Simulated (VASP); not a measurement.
VASP runs on Ho (hcp) share one base input (PBE GGA, plane waves, VASP's PBE PAW potentials (set 64)) and change the settings named in each case.

**INCAR**
```
ISIF  =  2
ALGO  =  Normal   ! blocked Davidson
ISMEAR  =  1
GGA  =  PE   ! PBE
PREC  =  Accurate
LREAL  =  .False.
ENCUT  =  400   ! plane-wave cut-off (eV)
LMAXMIX  =  6
EDIFF  =  1E-6   ! SCF stop (eV)
NELM  =  100   ! most electronic steps
LASPH  =  .True.
LWAVE  =  .False.
SIGMA  =  0.1   ! width (eV)
LCHARG  =  .False.
SYSTEM  =  Ho
```

KPOINTS:
```
Automatic mesh
0
Gamma
11 11 6
0 0 0
```

File POSCAR:
```
Ho
1
    1.7920320000    -3.0155200000     0.0000000000
    1.7920320000     3.0155200000     0.0000000000
    0.0000000000     0.0000000000     5.7339500000
Ho
2
Direct
  0.3333330000   0.6666670000   0.2500000000
  0.6828340000   0.3495000000   0.7500000000
```

POTCAR, in this order: Ho_3 (PBE.64 set). Program: vasp_std.

```json
[
 {"change": "base run", "pressure (GPa)": "0.47", "electronic steps": "11"},
 {"change": "AMIX = 0.2, BMIX = 3.0, IMIX = 1", "pressure (GPa)": "0.35", "electronic steps": "46"},
 {"change": "AMIX = 0.6, BMIX = 0.0001, IMIX = 4", "pressure (GPa)": "0.46", "electronic steps": "10"},
 {"change": "AMIX = 0.6, BMIX = 1.0, IMIX = 4", "pressure (GPa)": "0.45", "electronic steps": "11"},
 {"change": "AMIX = 1.0, BMIX = 1.0, IMIX = 4", "pressure (GPa)": "0.44", "electronic steps": "11"},
 {"change": "AMIX = 1.0, BMIX = 1.0, IMIX = 1", "pressure (GPa)": "0.45", "electronic steps": "10"}
]
```
 The 4f electrons are frozen in the core of the lanthanide potential, so the 4f levels and their magnetism are missing.

The crystal is a distorted form of hcp Ho: the cell is strained in the basal plane, so it is no longer exactly hexagonal, and atoms are displaced from their ideal sites. The cell was not relaxed at this level. The mixing settings change only the path to self-consistency, not the converged state, so the spread in pressure (0.35 to 0.47 GPa) is leftover SCF error and no physical effect.
